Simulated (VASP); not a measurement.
# BPt (I4/mmm) in VASP: a series of runs

One crystal, BPt, is run at these levels: r2SCAN, r2SCANh, PBE, LDA; tasks: relaxation of the atoms, relaxation of cell and atoms.

Everything below comes from runs of VASP 6.6.1. Logs are shortened: lines on timing, memory, paths and dates and some standing lists are left out, and cuts for length are marked.

**1. The crystal as given**

It takes space group I4/mmm (No. 139, tetragonal). Conventional cell: a = 3.223 Å, b = 3.223 Å, c = 4.503 Å, α = 90.00°, β = 90.00°, γ = 90.00°. B (site symmetry 4/mmm) has 6 Pt at 2.25 to 2.28 Å as nearest neighbours. Pt (site symmetry 4/mmm) is surrounded by 6 B at 2.25 to 2.28 Å.

The cell was built by a generator and needn't be a form met in nature.

**2. Relaxation of the atoms, r2SCAN (atoms moved at random, drawn with an rms of 0.02 Å)**

File run.py:

```python
from ase.calculators.vasp import Vasp
from ase.io import read

atoms = read('POSCAR')
calc = Vasp(
    directory='calc',
    xc='r2scan',
    pp='PBE',
    setups='recommended',
    prec='Accurate',
    encut=520,
    ediff=1e-06,
    ismear=0,
    sigma=0.05,
    lreal=False,
    lasph=True,
    nelm=80,
    algo='Normal',
    isif=2,
    lwave=False,
    lcharg=False,
    lmixtau=True,
    ibrion=2,
    nsw=60,
    ediffg=-0.005,
    kpts=[9, 9, 9],
    gamma=True,
)
atoms.calc = calc

print('energy (eV):', atoms.get_potential_energy())
print('free energy (eV):', atoms.get_potential_energy(force_consistent=True))
print('forces (eV/A):')
print(atoms.get_forces())
print('stress (eV/A^3, Voigt):', atoms.get_stress())
print('Fermi level (eV):', calc.get_fermi_level())
print('cell (A, degrees):', atoms.cell.cellpar())
print('volume (A^3):', atoms.get_volume())
print('scaled positions:')
print(atoms.get_scaled_positions())
```

File POSCAR:

```
BPt
1.0
   -1.6113195500      1.6113195500      2.2516265200
    1.6113195500     -1.6113195500      2.2516265200
    1.6113195500      1.6113195500     -2.2516265200
B Pt
1 1
Direct
    0.5027990000      0.4926690000     -0.0057610000
    0.0011830000      0.0039830000     -0.0043050000
```

Potentials or basis: VASP PAW PBE potentials, release 64 (B, Pt).

Started as:

```console
$ python run.py
```

Standard output:

```text
energy (eV): -58.29824196
free energy (eV): -58.29857487
forces (eV/A):
[[ 0.00275104 -0.00251676 -0.00106378]
 [-0.00275104  0.00251676  0.00106378]]
stress (eV/A^3, Voigt): [-6.94549850e-02 -4.34521573e-02  2.19868271e-02  1.82567700e-05
 -1.24735594e-03  4.85281622e-04]
Fermi level (eV): 9.57478425
cell (A, degrees): [  3.20351734   3.20351734   3.20351734 119.6047005  119.6047005
  90.68605341]
volume (A^3): 23.38404829522141
scaled positions:
[[0.49664109 0.44427647 0.9464948 ]
 [0.00734091 0.05237553 0.0434392 ]]
```

OUTCAR:

```text
ENCUT = 520.000000
   EDIFF = 1.00e-06
   EDIFFG = -5.00e-03
   METAGGA = R2SCAN
   PREC = Accurate
   IBRION = 2
   ISIF = 2
   ISMEAR = 0
   NELM = 80
   NSW = 60
   LASPH = .TRUE.
   LREAL = .FALSE.

 ion  position               nearest neighbor table
   1  0.503  0.493  0.994-   2 2.23   2 2.25   2 2.27   2 2.28   2 2.28   2 2.31
   2  0.001  0.004  0.996-   1 2.23   1 2.25   1 2.27   1 2.28   1 2.28   1 2.31

  LATTYP: Found a body centered tetragonal cell.
 ALAT       =     3.2226391000
 C/A-ratio  =     1.3973805010

  Lattice vectors:

 A1 = (  -1.6113195500,   1.6113195500,   2.2516265200)
 A2 = (   1.6113195500,  -1.6113195500,   2.2516265200)
 A3 = (   1.6113195500,   1.6113195500,  -2.2516265200)

Analysis of symmetry for initial positions (statically):
=====================================================================
 Subroutine PRICEL returns:
 Original cell was already a primitive cell.

 Routine SETGRP: Setting up the symmetry group for a
 body centered tetragonal supercell.

 Subroutine GETGRP returns: Found  1 space group operations
 (whereof  1 operations were pure point group operations)
 out of a pool of 16 trial point group operations.

The static configuration has the point symmetry C_1 .

Analysis of symmetry for dynamics (positions and initial velocities):
=====================================================================
 Subroutine PRICEL returns:
 Original cell was already a primitive cell.

 Routine SETGRP: Setting up the symmetry group for a
 body centered tetragonal supercell.

 Subroutine GETGRP returns: Found  1 space group operations
 (whereof  1 operations were pure point group operations)
 out of a pool of 16 trial point group operations.

The dynamic configuration has the point symmetry C_1 .

 Subroutine INISYM returns: Found  1 space group operations
 (whereof  1 operations are pure point group operations),
 and found     1 'primitive' translations

----------------------------------------------------------------------------------------

                                     Primitive cell

  volume of cell :      23.3840

  direct lattice vectors                    reciprocal lattice vectors
    -1.611319550  1.611319550  2.251626520     0.000000000  0.310304682  0.222061694
     1.611319550 -1.611319550  2.251626520     0.310304682  0.000000000  0.222061694
     1.611319550  1.611319550 -2.251626520     0.310304682  0.310304682  0.000000000

  length of vectors
     3.203517343  3.203517343  3.203517343     0.381576194  0.381576194  0.438837089

  position of ions in fractional coordinates (direct lattice)
     0.502799000  0.492669000  0.994239000
     0.001183000  0.003983000  0.995695000

  ion indices of the primitive-cell ions
   primitive index   ion index
                 1           1
                 2           2

----------------------------------------------------------------------------------------

 KPOINTS: KPOINTS created by Atomic Simulation Env

Automatic generation of k-mesh.
 Grid dimensions read from file:
 generate k-points for:    9    9    9

[... 66 lines left out ...]
   NSW    =     60    number of steps for IOM
   IBRION =      2    ionic relax: 0-MD 1-quasi-New 2-CG
   NFREE  =      1    steps in history (QN), initial steepest desc. (CG)
   ISIF   =      2    stress and relaxation
   ISYM   =      2    0-nonsym 1-usesym 2-fastsym
   POTIM  = 0.5000    time-step for ionic-motion
   TEBEG  =    0.0;   TEEND  =   0.0 temperature during run
   PSTRESS=    0.0 pullay stress
   NELECT =      13.0000    total number of electrons
   NUPDOWN=      -1.0000    fix difference up-down
   EMIN   =  10.00;   EMAX   =-10.00  energy-range for DOS
   EFERMI =   0.00;   METHOD = LEGACY
   ISMEAR =     0;   SIGMA  =   0.05  broadening in eV -4-tet -1-fermi 0-gaus
   EFERMI_NEDOS =   21; number of points for ismear=-14 and -15
   IALGO  =     38    algorithm
   IMIX   =      4    mixing-type and parameters
     AMIX     =   0.40;   BMIX     =  1.00
     AMIX_MAG =   1.60;   BMIX_MAG =  1.00
  volume/ion in A,a.u.               =      11.69        78.90
  Fermi-wavevector in a.u.,A,eV,Ry     =   1.346117  2.543792 24.654168  1.812030
  Thomas-Fermi vector in A             =   2.473975
   LORBIT       =      0    0 simple, 1 ext, 2 COOP (PROOUT), +10 PAW based schemes
   METAGGA = R2SCAN    functional components
   LHFCALC =     F    Hartree Fock is set to
   AEXX    =    0.0000 exact exchange contribution
   IVDW    =     0    specifies the selected vdW correction
   LEPSILON=     F    determine dielectric tensor
   LRPA    =     F    only Hartree local field effects (RPA)
 conjugate gradient relaxation of ions
 non-spin polarized calculation
 Gauss-broadening in eV      SIGMA  =   0.05
  energy-cutoff  :      520.00
  volume of cell :       23.38
 maximum number of plane-waves:       641
   NGX = 11   NGY = 11   NGZ = 11

--------------------------------------- Ionic step        1  -------------------------------------------

 number of electron      13.0000000 magnetization

 Free energy of the ion-electron system (eV)
  ---------------------------------------------------
  ext. energy  EPLUGINS =         0.00000000
  ---------------------------------------------------
  free energy    TOTEN  =       -58.21008421 eV

  energy without entropy =      -58.20865503  energy(sigma->0) =      -58.20936962

------------------------ aborting loop because EDIFF is reached ----------------------------------------

  FORCE on cell =-STRESS in cart. coord.  units (eV):
  Direction    XX          YY          ZZ          XY          YZ          ZX
  --------------------------------------------------------------------------------------
  -------------------------------------------------------------------------------------
  Total       -0.4230454     -0.4263765     -0.3296422     -0.0433180     -0.0048315      0.0058744
  in kB      -28.9853043    -29.2135375    -22.5857069     -2.9679665     -0.3310314      0.4024909
  external PRESSURE =     -26.9281829 kB  Pullay stress =       0.0000000 kB
[... 89 lines left out ...]
  FREE ENERGIE OF THE ION-ELECTRON SYSTEM (eV)
  ---------------------------------------------------
  free  energy   TOTEN  =       -58.2277701199 eV

  energy  without entropy=      -58.2266946504  energy(sigma->0) =      -58.22723239

[... ionic steps 4 to 37 ...]

--------------------------------------- Ionic step       38  -------------------------------------------

 number of electron      12.9999999 magnetization

------------------------ aborting loop because EDIFF is reached ----------------------------------------
[... 67 lines left out ...]
--------------------------------------- Ionic step       40  -------------------------------------------

 number of electron      13.0000000 magnetization

 Free energy of the ion-electron system (eV)
  ---------------------------------------------------
  ext. energy  EPLUGINS =         0.00000000
  ---------------------------------------------------
  free energy    TOTEN  =       -58.29857487 eV

  energy without entropy =      -58.29790905  energy(sigma->0) =      -58.29824196

 E-fermi :   9.5748     XC(G=0): -13.6604

 val. band max:        9.5426543909   @ k =   0.0000  -0.4444  -0.2222
 cond. band min:       9.5840715114   @ k =  -0.3333  -0.1111   0.4444
 fundamental gap:      0.0414171205
 Fermi energy:         9.5747842463

 k-point     1 :       0.0000    0.0000    0.0000
  band No.  band energies     occupation
      1      -3.5439      2.00000
      2       4.6571      2.00000
      3       4.7864      2.00000
      4       4.9359      2.00000
      5       5.1751      2.00000
      6       5.7663      2.00000
      7      12.7732      0.00000
      8      13.0436      0.00000
      9      13.2256      0.00000
     10      21.1631      0.00000
[... 287 lines left out ...]
 k-point    24 :       0.1111    0.2222   -0.3333
  band No.  band energies     occupation
      1      -1.6971      2.00000
      2       3.2407      2.00000
      3       4.1669      2.00000
      4       4.5708      2.00000
      5       5.6555      2.00000
      6       6.4154      2.00000
      7      10.5474      0.00000
      8      14.0359      0.00000
      9      16.0039      0.00000
     10      21.0502      0.00000

 [... further k-points ...]

------------------------ aborting loop because EDIFF is reached ----------------------------------------

  FORCE on cell =-STRESS in cart. coord.  units (eV):
  Direction    XX          YY          ZZ          XY          YZ          ZX
  --------------------------------------------------------------------------------------
  -------------------------------------------------------------------------------------
  Total        1.6241380      1.0160869     -0.5141408     -0.0113479     -0.0004269      0.0291682
  in kB      111.2791532     69.6180306    -35.2267804     -0.7775123     -0.0292519      1.9984845
  external PRESSURE =      48.5568011 kB  Pullay stress =       0.0000000 kB
[... 17 lines left out ...]
  FREE ENERGIE OF THE ION-ELECTRON SYSTEM (eV)
  ---------------------------------------------------
  free  energy   TOTEN  =       -58.2985748740 eV

  energy  without entropy=      -58.2979090526  energy(sigma->0) =      -58.29824196

 reached required accuracy - stopping structural energy minimisation
```

INCAR:

```text
ENCUT = 520.000000
SIGMA = 0.050000
EDIFF = 1.00e-06
EDIFFG = -5.00e-03
ALGO = Normal
METAGGA = R2SCAN
PREC = Accurate
IBRION = 2
ISIF = 2
ISMEAR = 0
NELM = 80
NSW = 60
LASPH = .TRUE.
LCHARG = .FALSE.
LWAVE = .FALSE.
LMIXTAU = .TRUE.
LREAL = .FALSE.
```

Run time: 66 min. Hardware: 1 thread of Intel Xeon Platinum 8488C (Sapphire Rapids), shared host; peak memory 0.29 GiB.

Results:

```
Free energy                  : -58.2986 eV
Energy gained by relaxing    : 44.2 meV/atom
Ionic steps                  : 40
Pressure after relaxing      : 4.9 GPa
Largest force after relaxing : 0.004 eV/Å
Band gap on the k mesh       : none (metal or under the smearing width)
```

Forces on the atoms (eV/Å):
```
B    0.003 -0.003 -0.001
Pt  -0.003  0.003  0.001
```

Step by step:
| step | energy change (eV) | largest force (eV/Å) | pressure (GPa) |
| --- | --- | --- | --- |
| 1 | 0.0000 | 0.1667 | -2.69 |
| 2 | -0.0033 | 0.2352 | -2.56 |
| 3 | -0.0177 | 0.3468 | -1.88 |
| 4 | -0.0527 | 0.3198 | 0.41 |
| 5 | -0.0024 | 1.3973 | 10.18 |
| 6 | -0.0627 | 0.2398 | 1.66 |
| 7 | -0.0567 | 0.5055 | 6.05 |
| 8 | -0.0681 | 0.0784 | 2.89 |
| 9 | -0.0685 | 0.0417 | 3.48 |
| 10 | -0.0685 | 0.0280 | 3.25 |
| 11 | -0.0687 | 0.0244 | 3.35 |
| 12 | -0.0688 | 0.0321 | 3.52 |
| 13 | -0.0690 | 0.0254 | 3.76 |
| 14 | -0.0690 | 0.0350 | 3.87 |
| 15 | -0.0691 | 0.0406 | 3.92 |
| 16 | -0.0695 | 0.0626 | 4.09 |
| 17 | -0.0712 | 0.1112 | 4.49 |
| 18 | -0.0762 | 0.1722 | 5.65 |
| 19 | -0.0710 | 0.4528 | 9.76 |
| 20 | -0.0780 | 0.2228 | 6.31 |
| 21 | -0.0785 | 0.3056 | 7.86 |
| 22 | -0.0790 | 0.2658 | 7.02 |
| 23 | -0.0790 | 0.2770 | 7.28 |
| 24 | -0.0790 | 0.2721 | 7.17 |
| 25 | -0.0811 | 0.2371 | 6.82 |
| 26 | -0.0854 | 0.1156 | 5.87 |
| 27 | -0.0858 | 0.1118 | 4.28 |
| 28 | -0.0867 | 0.0630 | 4.90 |
| 29 | -0.0867 | 0.0624 | 4.95 |
| 30 | -0.0869 | 0.0471 | 5.06 |
| 31 | -0.0872 | 0.0247 | 5.41 |
| 32 | -0.0872 | 0.0269 | 5.49 |
| 33 | -0.0873 | 0.0255 | 5.47 |
| 34 | -0.0876 | 0.0258 | 5.43 |
| 35 | -0.0881 | 0.0283 | 5.36 |
| 36 | -0.0882 | 0.0631 | 5.33 |
| 37 | -0.0883 | 0.0399 | 5.31 |
| 38 | -0.0884 | 0.0241 | 5.12 |
| 39 | -0.0885 | 0.0051 | 4.88 |
| 40 | -0.0885 | 0.0039 | 4.86 |

Final structure:
```
B Pt
1.0
    -1.61132    1.61132    2.25163
     1.61132   -1.61132    2.25163
     1.61132    1.61132   -2.25163
B Pt
1 1
Cartesian
  1.4407 1.6095 -0.0126
  0.1426 -0.0026 0.0367
```

Caveat: the PAW data sets were made with another functional, which shifts forces and pressure a little.

**3. Relaxation of cell and atoms, r2SCANh**

File POSCAR:

```
BPt
1.0
   -1.6113195500      1.6113195500      2.2516265200
    1.6113195500     -1.6113195500      2.2516265200
    1.6113195500      1.6113195500     -2.2516265200
B Pt
1 1
Direct
    0.5000000000      0.5000000000      0.0000000000
    0.0000000000      0.0000000000      0.0000000000
```

File INCAR.step1:

```
  ALGO = Normal
  EDIFF = 1E-5
  ENCUT = 600
  GGA = PE
  ISMEAR = 0
  LASPH = True
  LCHARG = False
  LREAL = False
  LWAVE = True
  NELM = 100
  PREC = Accurate
  SIGMA = 0.05
```

File INCAR.step2:

```
  AEXX = 0.1
  ALGO = Normal
  EDIFF = 1E-7
  EDIFFG = -0.02
  ENCUT = 600
  HFRCUT = -1
  IBRION = 2
  ISIF = 3
  ISMEAR = 0
  ISTART = 1
  LASPH = True
  LCHARG = False
  LHFCALC = True
  LMIXTAU = True
  LREAL = False
  LWAVE = False
  METAGGA = R2SCAN
  NELM = 100
  NSW = 40
  PREC = Accurate
  PRECFOCK = Fast
  SIGMA = 0.05
```

File KPOINTS:

```
k-points
0
Gamma
  6 6 6
```

Potentials or basis: VASP PAW PBE potentials, release 64 (B, Pt).

Started as:

```console
$ cat potpaw_PBE.64/B/POTCAR potpaw_PBE.64/Pt/POTCAR > POTCAR
$ cp INCAR.step1 INCAR
$ mpirun -np 1 vasp_std > vasp.out
$ cp INCAR.step2 INCAR
$ mpirun -np 1 vasp_std > vasp.out
```

Wall time 81 min (1 thread of Intel Xeon Platinum 8488C (Sapphire Rapids), shared host); peak memory 0.2 GiB.

The run converged. Its results:

```yaml
Free_energy: -54.7553 eV
Relaxed_volume: 11.37 Å³/atom
Relaxed_cell: a = 3.179 Å, b = 3.179 Å, c = 3.179 Å, α = 119.98°, β = 119.98°, γ = 90.04°
Space_group_after_relaxing_to_0.05_Å: Fm-3m (No. 225)
Energy_gained_by_relaxing: 7.9 meV/atom
Ionic_steps: 5
Pressure_after_relaxing: 0.1 GPa
Band_gap_on_the_k_mesh: none (metal or under the smearing width)
```

Step by step:
| step | energy change (eV) | largest force (eV/Å) | pressure (GPa) | volume (Å³) |
| --- | --- | --- | --- | --- |
| 1 | 0.0000 | 0.0000 | -6.83 | 23.38 |
| 2 | 0.0242 | 0.0000 | 13.34 | 21.74 |
| 3 | -0.0151 | 0.0000 | 0.15 | 22.73 |
| 4 | -0.0151 | 0.0000 | 0.28 | 22.72 |
| 5 | -0.0158 | 0.0000 | 0.13 | 22.73 |

Final structure:
```
B Pt
1.0
    -1.59018    1.59018    2.24734
     1.59018   -1.59018    2.24734
     1.59018    1.59018   -2.24734
B Pt
1 1
Cartesian
  0.0000 0.0000 2.2473
  1.5902 1.5902 -2.2473
```

Levels at points of the mesh, in eV from the Fermi level:
| k point | band 2 | band 3 | band 4 | band 5 | band 6 | band 7 | band 8 | band 9 | band 10 |
| --- | --- | --- | --- | --- | --- | --- | --- | --- | --- |
| (0.00, 0.00, 0.00) | -5.16 | -5.16 | -5.15 | -4.22 | -4.21 | 2.82 | 2.82 | 2.82 | 13.08 |
| (0.50, 0.00, 0.00) | -8.27 | -6.89 | -6.89 | -3.02 | -3.02 | -0.93 | 8.45 | 8.83 | 8.84 |
| (0.50, 0.50, 0.00) | -6.85 | -5.01 | -3.18 | -2.48 | -2.48 | -0.40 | -0.38 | 1.88 | 7.96 |
| (0.50, 0.50, 0.50) | -6.84 | -5.02 | -3.17 | -2.48 | -2.48 | -0.40 | -0.40 | 1.89 | 7.95 |

Caveat: the k mesh is coarse (spacing up to 0.46 Å⁻¹), so the values aren't converged, least of all with exact exchange; the PAW data sets were made with another functional, which shifts forces and pressure a little. The run has no spin-orbit coupling, so splittings on Pt are missing.

[end of part 1 of 2]
